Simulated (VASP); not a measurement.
Level of theory: PBE GGA, VASP's PBE PAW potentials (set 64) (plane waves; VASP 6.6.1).

VASP ran on this input.

File POSCAR:
```
GaP
1
   -0.0000000000     2.5456462245     2.5456462245
    2.5456462245     0.0000000000     2.5456462245
    2.5456462245     2.5456462245     0.0000000000
Ga P
1 1
Direct
  0.0000000000   0.0000000000   1.0000000000
  0.2500000000   0.2500000000   0.2500000000
```

**INCAR**
```
SYSTEM=GaP
PREC=Accurate; ENCUT=500; LREAL=F
LASPH=T
EDIFF=1E-6; NELM=100; ALGO=Normal
LMAXMIX=4
ISMEAR=0; SIGMA=0.05
GGA=PE
IBRION=2; NSW=40; ISIF=3
EDIFFG=-0.02; PSTRESS=300
LWAVE=F; LCHARG=F
```

**KPOINTS**
```
Automatic mesh
0
G
  9 9 9
0 0 0
```

POTCAR, in this order: Ga_d P (PBE.64 set). Program: vasp_std.

The run wrote:

File OSZICAR:
```
       N       E                     dE             d eps       ncg     rms          rms(c)
DAV:   1     0.792506322356E+02    0.79251E+02   -0.93384E+03   934   0.211E+03
DAV:   2    -0.275707130041E+01   -0.82008E+02   -0.78625E+02   950   0.334E+02
DAV:   3    -0.870118477816E+01   -0.59441E+01   -0.59063E+01  1188   0.762E+01
DAV:   4    -0.880550403712E+01   -0.10432E+00   -0.10425E+00  1066   0.104E+01
DAV:   5    -0.880804095596E+01   -0.25369E-02   -0.25367E-02  1148   0.149E+00    0.543E+00
DAV:   6    -0.851041671670E+01    0.29762E+00   -0.49741E-01  1420   0.166E+01    0.363E+00
DAV:   7    -0.846193271859E+01    0.48484E-01   -0.18874E-01  1132   0.382E+00    0.140E+00
DAV:   8    -0.846138612376E+01    0.54659E-03   -0.19160E-02  1095   0.231E+00    0.342E-01
DAV:   9    -0.846166814053E+01   -0.28202E-03   -0.18625E-03  1173   0.798E-01    0.782E-02
DAV:  10    -0.846167173950E+01   -0.35990E-05   -0.12740E-04  1382   0.133E-01    0.315E-02
DAV:  11    -0.846171913138E+01   -0.47392E-04   -0.58191E-05   980   0.687E-02    0.508E-03
DAV:  12    -0.846171945038E+01   -0.31900E-06   -0.21022E-06  1136   0.225E-02
   1 F= -.22839057E+01 E0= -.22839057E+01  d E =-.228391E+01
```

**OUTCAR**
```
------------------------ aborting loop because EDIFF is reached ----------------------------------------
  FORCE on cell =-STRESS in cart. coord.  units (eV):
  Direction    XX          YY          ZZ          XY          YZ          ZX
  --------------------------------------------------------------------------------------
  Total        6.1773825      6.1773825      6.1773825      0.0000000      0.0000000     -0.0000000
  in kB      299.9790575    299.9790575    299.9790575      0.0000000      0.0000000     -0.0000000
  external PRESSURE =      -0.0209425 kB  Pullay stress =     300.0000000 kB
  volume of cell :       32.99
      direct lattice vectors                 reciprocal lattice vectors
     0.000000000  2.545646224  2.545646224    -0.196413781  0.196413781  0.196413781
     2.545646224  0.000000000  2.545646224     0.196413781 -0.196413781  0.196413781
     2.545646224  2.545646224  0.000000000     0.196413781  0.196413781 -0.196413781
  FREE ENERGIE OF THE ION-ELECTRON SYSTEM (eV)
  ---------------------------------------------------
  free  energy   TOTEN  =        -8.4617194504 eV

  energy  without entropy=       -8.4617194504  energy(sigma->0) =       -8.46171945
  enthalpy is  TOTEN    =        -2.2839056685 eV   P V=        6.1778137819

 reached required accuracy - stopping structural energy minimisation
```
(Selected blocks of OUTCAR.)

### OUTCAR
```
 val. band max:        6.9958663000   @ k =   0.0000   0.0000   0.0000

 cond. band min:       8.1242810430   @ k =   0.4444   0.4444   0.0000


 Fermi energy:         7.1993144185

 k-point     1 :       0.0000    0.0000    0.0000
  band No.  band energies     occupation
      1      -8.0884      2.00000
      2      -8.0884      2.00000
      3      -8.0884      2.00000
      4      -7.9083      2.00000
      5      -7.9083      2.00000
      6      -7.2416      2.00000
      7       6.9959      2.00000
      8       6.9959      2.00000
      9       6.9959      2.00000
     10      10.5764      0.00000
     11      10.7467      0.00000
     12      10.7467      0.00000
     13      10.7467      0.00000

 k-point     2 :       0.1111    0.0000    0.0000
  band No.  band energies     occupation
      1      -8.1246      2.00000
      2      -8.0813      2.00000
      3      -8.0813      2.00000
      4      -7.9086      2.00000
      5      -7.9086      2.00000
      6      -7.0218      2.00000
      7       5.5235      2.00000
      8       6.7338      2.00000
      9       6.7338      2.00000
     10      10.4084      0.00000
     11      11.1224      0.00000
     12      11.1224      0.00000
     13      11.9722      0.00000

 k-point     3 :       0.2222    0.0000    0.0000
  band No.  band energies     occupation
      1      -8.1872      2.00000
      2      -8.0650      2.00000
      3      -8.0650      2.00000
      4      -7.9073      2.00000
      5      -7.9073      2.00000
      6      -6.4171      2.00000
      7       3.1373      2.00000
      8       6.2291      2.00000
      9       6.2291      2.00000
     10       9.9170      0.00000
     11      11.7035      0.00000
     12      11.7035      0.00000
     13      14.0044      0.00000

 k-point     4 :       0.3333    0.0000    0.0000
  band No.  band energies     occupation
      1      -8.2379      2.00000
      2      -8.0505      2.00000
      3      -8.0505      2.00000
...
```

The compound is GaP in the zinc blende structure. It was relaxed first under an external pressure of 30 GPa.
